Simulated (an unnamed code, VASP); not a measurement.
## CoSi2 (CoSi2 strained to the junction's net): VASP beside the unnamed code

One calculation is typed for both programs; each brings its own data sets. How far apart do they land? The cell is generated by rule, not measured, and may not be a known phase. Of the first pair: The structure shown is the start of the unnamed-code relaxation below; VASP solves that cell, so the two are compared at the walk's first step.

Method: plane waves, with VASP 6.6.1 beside it; PBE, in the unnamed code.

### Step 1. Starting point

The structure is trigonal, space group R-3m (No. 166). Conventional cell: a = 3.620 Å, b = 3.620 Å, c = 9.575 Å, α = 90.00°, β = 90.00°, γ = 120.00°. Nearest to Si lie 4 Co at 2.24 to 2.39 Å. Nearest to Co lie 8 Si at 2.24 to 2.39 Å. Farther neighbours are not listed.

Coordinates:

```cif
data_structure
_symmetry_space_group_name_H-M 'R-3m:H'
_symmetry_Int_Tables_number 166
_cell_length_a 3.6200
_cell_length_b 3.6200
_cell_length_c 9.5754
_cell_angle_alpha 90.000
_cell_angle_beta 90.000
_cell_angle_gamma 120.000
_cell_volume 108.67
loop_
_atom_site_label
_atom_site_type_symbol
_atom_site_symmetry_multiplicity
_atom_site_Wyckoff_symbol
_atom_site_fract_x
_atom_site_fract_y
_atom_site_fract_z
_atom_site_occupancy
Si1 Si 6 c 0.00000 0.00000 0.75000 1
Co1 Co 3 b 0.66667 0.33333 0.83333 1
```

### Step 2. The unnamed code: relaxation, PBE

The unnamed code runs on its default PAW (the set named soft_2) files.

The two programs are compared at the cell with which this relaxation starts, whose forces are those of its first step.

Input file input.yaml:

```yaml
crystal:
  lattice:
    - [3.62, 0.0, 0.0]
    - [-1.81, 3.1350119617, 0.0]
    - [0.0, 0.0, 9.5754399504]
  atoms:
    - { symbol: Si, position: [0.0, 0.0, 0.0] }
    - { symbol: Co, position: [0.6666666667, 0.3333333333, 0.0833333333] }
    - { symbol: Si, position: [0.3333333333, 0.6666666667, 0.1666666667] }
    - { symbol: Si, position: [0.6666666667, 0.3333333333, 0.3333333333] }
    - { symbol: Co, position: [0.3333333333, 0.6666666667, 0.4166666667] }
    - { symbol: Si, position: [0.0, 0.0, 0.5] }
    - { symbol: Si, position: [0.3333333333, 0.6666666667, 0.6666666667] }
    - { symbol: Co, position: [0.0, 0.0, 0.75] }
    - { symbol: Si, position: [0.6666666667, 0.3333333333, 0.8333333333] }
kpoints:
  mp_grid: { grid: [12, 12, 3] }
scf:
  occupations: { method: fermi_dirac, width: 0.1 }
  max_iter: 150
hamiltonian:
  xc: pbe
relax:
  f_tol: 0.01
  max_steps: 40
  cell: { fix: [a, b, angles] }
```

On the command line:

```console
> dft run input.yaml --threads 8 --pin off --max-ram 24576MiB --backend cpu --events-out ev --progress --plain --runs-dir out
```

Numbers of over 12 decimals in the logs are rounded to 6 here.

Output:

```text
Engine: dft, aarch64-unknown-linux-gnu
Pseudopotentials: kind: paw
Pseudopotential: Si, paw, valence charge 4, recommended cutoff 420 eV (normal), Si.paw
Pseudopotential: Co, paw, valence charge 17, recommended cutoff 420 eV (normal), Co.paw
Functional definition: PBE
  parameter kappa = 0.804
  parameter beta = 0.066725
  exchange = pbe_x(kappa = kappa, mu = beta*pi^2/3)
  correlation = pbe_c(beta = beta)
Crystal: 9 atoms, lattice volume = 108.669 Å³
Basis set: ecut = 420 eV, 2085 PW (Γ), exchange–correlation on 50×50×144 points (8 copies of the dense FFT grid, shifted against one another)
Bands: 47, of which v1, the nominal top of the filled ones, is band 38 counted from 1 (37 counted from 0)
Symmetry: 36 space group operations
Space group: R-3m (ITA 166), of the structure as read, at distance tolerance 4.8e-5 Å
k-points: 50 of 432
Non-local potential: Si, projectors of the file, l = 0: 2, l = 1: 2, l = 2: 2
Non-local potential: Co, projectors of the file, l = 0: 3, l = 1: 2, l = 2: 3, l = 3: 1
PAW form: soft (Blöchl's): semilocal exchange-correlation on the pseudo side does not see the compensation charge
PAW one-centre angular grid: Si, 110 points (default); XC on 64 Gauss nodes
PAW one-centre angular grid: Co, 590 points (default); XC on 64 Gauss nodes
Initial density: superposition of atomic densities (neutral atoms: chi_scale 0, normalization atom), corrected by the library's trained network
Initial wavefunctions: pseudopotential atomic-orbital guess
Functional: x = pbe(κ = 0.804, μ = 0.219515), c = pbe(β = 0.066725)
SCF iter   1: F=—  HF=-19196.888141 eV  |F-HF|=—  |Δ(HF+E_count)|=         —  Δρ=5.65e-3  dr2=3.54e-2  ethr=1.77e-3  ⟨swp⟩=7.7  Hψ=9892  notcnv=0  defer=14
preconditioner: auto → Kerker (q_TF=auto, 2.565 Å⁻¹)  [metal: Δε(μ)=0.018 eV  Ē_g=7.518 eV  σ=0.100 eV  W_gap=0.05  n_scr=36 (ndim 8)  ℏωp=25.4 eV  f_vac=0.001  D(μ)=3.23/eV (n_scr^D=24)]
SCF iter   2: F=—  HF=-19196.885675 eV  |F-HF|=—  |Δ(HF+E_count)|=   2.47e-3  Δρ=3.94e-3  dr2=1.93e-2  ethr=4.72e-5  ⟨swp⟩=1.7  Hψ=3088  notcnv=0  defer=21
SCF iter   3: F=—  HF=-19196.885781 eV  |F-HF|=—  |Δ(HF+E_count)|=   1.06e-4  Δρ=4.71e-3  dr2=1.54e-2  ethr=2.57e-5  ⟨swp⟩=2.0  Hψ=3290  notcnv=0  defer=21
SCF iter   4: F=—  HF=-19196.884584 eV  |F-HF|=—  |Δ(HF+E_count)|=   1.20e-3  Δρ=1.76e-3  dr2=2.48e-3  ethr=2.06e-5  ⟨swp⟩=1.0  Hψ=2287  notcnv=0  defer=21
SCF iter   5: F=—  HF=-19196.884435 eV  |F-HF|=—  |Δ(HF+E_count)|=   1.49e-4  Δρ=8.55e-4  dr2=5.54e-4  ethr=3.31e-6  ⟨swp⟩=1.0  Hψ=2273  notcnv=0  defer=21
SCF iter   6: F=—  HF=-19196.884398 eV  |F-HF|=—  |Δ(HF+E_count)|=   3.72e-5  Δρ=1.08e-4  dr2=1.01e-5  ethr=7.39e-7  ⟨swp⟩=2.0  Hψ=2654  notcnv=0  defer=21
SCF iter   7: F=—  HF=-19196.884413 eV  |F-HF|=—  |Δ(HF+E_count)|=   1.46e-5  Δρ=4.25e-5  dr2=1.56e-6  ethr=1.35e-8  ⟨swp⟩=2.0  Hψ=3525  notcnv=0  defer=21
SCF iter   8: F=—  HF=-19196.884413 eV  |F-HF|=—  |Δ(HF+E_count)|=   2.24e-8  Δρ=1.81e-5  dr2=2.41e-7  ethr=2.08e-9  ⟨swp⟩=2.3  Hψ=3415  notcnv=0  defer=21
SCF iter   9: F=-19196.884413 eV  HF=-19196.884413 eV  |F-HF|=3.81e-8  |Δ(HF+E_count)|=   1.88e-8  Δρ=7.68e-6  dr2=4.37e-8  ethr=1.33e-10  ⟨swp⟩=4.0  Hψ=7242  notcnv=0
SCF 1 converged in 9 iterations: F = -19196.884413 eV  dr2 = 4.37e-8
  greatest PAW one-centre occupation: 1.000 electrons in one spin orbital (limit 2), on the Co atom at site 7 (counted from 0), in its partial waves of l = 0
relax step   1: F+E_penalty+E_count = -19196.88441278 eV  Δ(F+E_penalty+E_count) = +0.000e0 eV  max|allowed force component| = 8.087e-1 eV/Å  Δτ_max = 0.0000 Å  P = +13.778 GPa  Ω = 108.669 Å³  fix = [a, b, alpha, beta, gamma]  reactions: a +21.883, b +21.883 GPa  (9 SCF iters, dr2 threshold 1.00e-7 eV, accepted)
[...]
relax step   4: F+E_penalty+E_count = -19197.11330991 eV  Δ(F+E_penalty+E_count) = -2.650e-3 eV  max|allowed force component| = 1.863e-2 eV/Å  Δτ_max = 0.0147 Å  P = +7.500 GPa  Ω = 111.613 Å³  energy of the carried Pulay correction = -1.448e-3 eV  fix = [a, b, alpha, beta, gamma]  reactions: a +11.636, b +11.636 GPa  (6 SCF iters, dr2 threshold 9.00e-7 eV, accepted)
[...]
relax step   5: F+E_penalty+E_count = -19197.11477249 eV  Δ(F+E_penalty+E_count) = -1.463e-3 eV  max|allowed force component| = 1.585e-3 eV/Å  Δτ_max = 0.0050 Å  P = +8.197 GPa  Ω = 111.205 Å³  energy of the carried Pulay correction = -1.249e-3 eV  fix = [a, b, alpha, beta, gamma]  reactions: a +12.299, b +12.299 GPa  (6 SCF iters, dr2 threshold 9.00e-7 eV, accepted)
[...]
relax step   6: F+E_penalty+E_count = -19197.11639923 eV  Δ(F+E_penalty+E_count) = -1.627e-3 eV  max|allowed force component| = 1.629e-3 eV/Å  Δτ_max = 0.0000 Å  P = +8.223 GPa  Ω = 111.205 Å³  fix = [a, b, alpha, beta, gamma]  reactions: a +12.311, b +12.311 GPa  stress off target by 4.71e-2 GPa on what of the cell is left free  SCF on the basis re-selected at this cell (its energy is not comparable with the rows above)  (7 SCF iters)
basis re-selected at this cell: Δ(F+E_penalty+E_count) = -1.627e-3 eV, ΔP = +0.027 GPa vs the last step (what re-selecting the basis moved, of the pressure what is left beyond the Pulay correction that the steps carried, after the strain that the cell walked since its last selection, with what the two solves' SCF thresholds leave and, on support functions, any second-order correction that the steps lacked; it is no m [...]
SCF converged after 7 iterations
Free energy (F): -19197.116399 eV
Harris-Foulkes:  -19197.116399 eV  (|F-HF|=4.73e-11)
Internal energy: -19197.009913 eV  (E = F + TS)
E sigma→0 (E₀):  -19197.063156 eV
Entropy (-TS):   -0.106486 eV (-11.832 meV/atom)
Fermi energy:    13.526871 eV
--- Per-component energies (eV) ---
  E_band       = -815.564885
  E_kinetic    = 1650.879771
  E_local      = -12156.854885  (includes V_loc(G=0)·N_el)
  E_nonlocal   = 1506.597145
  E_hartree    = 5296.990405
  E_xc         = -825.475125
  E_vxc        = -919.932272  (∫ρ·V_xc dr)
  E_paw        = -7625.837649  (= ΣΔE_a)
  E_vpaw       = -1490.236885  (= ΣTr[D̂ρ^β])
  E_aug_tail   = 0.000385  (compensation charges beyond the density's cutoff)
  E_ewald      = -7043.309959
  E_smearing   = -0.106486  (= −TS)
  E_closure    = -0.000000  (closes the sum)
  Σ components = -19197.116399   (vs F -19197.116399, Δ=0.00e0)
--- Forces (eV/Å), atoms counted from 1 ---
  atom   1  Si     0.00000000     0.00000000    -0.00162936
  atom   2  Co     0.00000000     0.00000000     0.00000000
  atom   3  Si     0.00000000    -0.00000000     0.00162936
  atom   4  Si     0.00000000     0.00000000    -0.00162936
  atom   5  Co    -0.00000000     0.00000000     0.00000000
  atom   6  Si     0.00000000    -0.00000000     0.00162936
  atom   7  Si    -0.00000000     0.00000000    -0.00162936
  atom   8  Co     0.00000000     0.00000000     0.00000000
  atom   9  Si     0.00000000    -0.00000000     0.00162936
  max |Σ_I F_I| component: 7.40e-17 eV/Å
--- Stress (GPa, compression-positive) ---
       12.311134       0.000000       0.000000
        0.000000      12.311134       0.000000
        0.000000       0.000000       0.047135
  P = ⅓ Tr σ = 8.2231 GPa (82.231 kbar)
--- Relaxed structure (5 steps of the walk, 5 accepted, 1 SCFs on fresh bases) ---
  F+E_penalty+E_count = -19197.11639923 eV   max|allowed force component| = 1.629e-3 eV/Å   (the final SCF, on the basis selected at the relaxed cell)
  cell:  # Å, volume = 111.2047 Å³
    - [3.620000, 0, 0]
    - [-1.810000, 3.135012, 0]
    - [0, 0, 9.798858]
  atoms:
    - { symbol: Si, position: [0, 0, -0.010620] }
    - { symbol: Co, position: [0.666667, 0.333333, 0.083333] }
    - { symbol: Si, position: [0.333333, 0.666667, 0.177287] }
    - { symbol: Si, position: [0.666667, 0.333333, 0.322713] }
    - { symbol: Co, position: [0.333333, 0.666667, 0.416667] }
    - { symbol: Si, position: [0, 0, 0.510620] }
    - { symbol: Si, position: [0.333333, 0.666667, 0.656047] }
    - { symbol: Co, position: [0, 0, 0.750000] }
    - { symbol: Si, position: [0.666667, 0.333333, 0.843953] }
```

The job ended after 10 s (8 threads of Arm Neoverse V2, shared host; peak memory 0.78 GiB).

Reading the cycles: dr2 is the Hartree energy of the density residual (eV), the measure of convergence; HF is the Harris–Foulkes estimate of the energy, which meets the free energy F at convergence.

### Step 3. VASP: single point, PBE, start cell, pair 1

The same cell, functional, mesh and smearing now go to VASP, with its own data sets.

Lines of VASP's logs that name or quote its potential files are left out.

Input file INCAR:

```
SYSTEM = CoSi2
PREC = Accurate
ENCUT = 520
EDIFF = 1E-06
NELM = 120
ISMEAR = -1
SIGMA = 0.1
LREAL = .FALSE.
ALGO = Normal
GGA = PE
NBANDS = 34
LASPH = .TRUE.
LORBIT = 11
LWAVE = .FALSE.
LCHARG = .FALSE.
ISIF = 2
GGA_COMPAT = .FALSE.
KPAR = 2
```

Input file POSCAR:

```
CoSi2
1.0
    3.6200000000      0.0000000000      0.0000000000
   -1.8100000000      3.1350120000      0.0000000000
    0.0000000000      0.0000000000      9.5754400000
Si Co
6 3
Direct
    0.0000000000      1.0000000000      1.0000000000
    0.3333333333      0.6666666667      0.1666666667
    0.6666666667      0.3333333333      0.3333333333
    0.0000000000      1.0000000000      0.5000000000
    0.3333333333      0.6666666667      0.6666666667
    0.6666666667      0.3333333333      0.8333333333
    0.6666666667      0.3333333333      0.0833333333
    0.3333333333      0.6666666667      0.4166666667
    0.0000000000      1.0000000000      0.7500000000
```

Input file KPOINTS:

```
Automatic mesh
0
Gamma
12 12 3
0 0 0
```

Potentials, in the order of the species: Si and Co (PBE family, release 64).

On the command line:

```console
> mpirun -np 2 vasp_std
```

Output:

```text
[banner, memory and clock lines left out]
running    2 mpi-ranks, on    1 nodes
 distrk:  each k-point on    1 cores,    2 groups
 distr:  one band on    1 cores,    1 groups

 POSCAR found type information on POSCAR SiCo
 POSCAR found :  2 types and       9 ions
 LDA part: xc-table for (Slater+PW92), standard interpolation
 POSCAR, INCAR and KPOINTS ok, starting setup
 FFT: planning ... GRIDC
 FFT: planning ... GRID_SOFT
 FFT: planning ... GRID
 WAVECAR not read
 entering main loop
       N       E                     dE             d eps       ncg     rms          rms(c)
DAV:   1     0.333188356129E+03    0.33319E+03   -0.21185E+04  3400   0.154E+03
DAV:   2    -0.317466052416E+02   -0.36493E+03   -0.34943E+03  3400   0.349E+02
DAV:   3    -0.602174370600E+02   -0.28471E+02   -0.27180E+02  4082   0.112E+02
DAV:   4    -0.613966267361E+02   -0.11792E+01   -0.11667E+01  4318   0.214E+01
DAV:   5    -0.614372066652E+02   -0.40580E-01   -0.40538E-01  4510   0.391E+00    0.261E+01
DAV:   6    -0.700372723570E+02   -0.86001E+01   -0.11266E+02  4812   0.140E+02    0.278E+01
DAV:   7    -0.572637308655E+02    0.12774E+02   -0.60227E+01  4494   0.124E+02    0.945E+00
DAV:   8    -0.575542170270E+02   -0.29049E+00   -0.58968E+00  3710   0.117E+01    0.523E+00
DAV:   9    -0.572514849065E+02    0.30273E+00   -0.97771E-01  4720   0.131E+01    0.151E+00
DAV:  10    -0.572567030139E+02   -0.52181E-02   -0.67225E-02  3950   0.199E+00    0.112E+00
DAV:  11    -0.572499854687E+02    0.67175E-02   -0.34841E-02  4470   0.248E+00    0.430E-01
DAV:  12    -0.572496313709E+02    0.35410E-03   -0.19258E-03  5198   0.516E-01    0.223E-01
DAV:  13    -0.572496238590E+02    0.75119E-05   -0.74244E-04  5284   0.278E-01    0.846E-02
DAV:  14    -0.572495654025E+02    0.58456E-04   -0.23538E-04  5170   0.205E-01    0.302E-02
DAV:  15    -0.572495691280E+02   -0.37254E-05   -0.22361E-05  5318   0.338E-02    0.212E-02
DAV:  16    -0.572495684298E+02    0.69816E-06   -0.11647E-06  2238   0.149E-02
   1 F= -.57249568E+02 E0= -.57197345E+02  d E =-.104447E+00
```

[end of part 1 of 2]

[Lines on the potential files, build, host, timing and source positions are cut from VASP's logs without a mark.]

[Logs are printed without paths, hosts, clocks, repeated set-up lines and the standing remarks that a program may print on its own settings, such as how far it seeks lower states.]

[Hosts, paths, dates, database ids (printed as entryN), source tags and the programs' standing remarks are cut or masked in the printed files.]

[VASP runs that did not converge can be left out without a line of their own.]
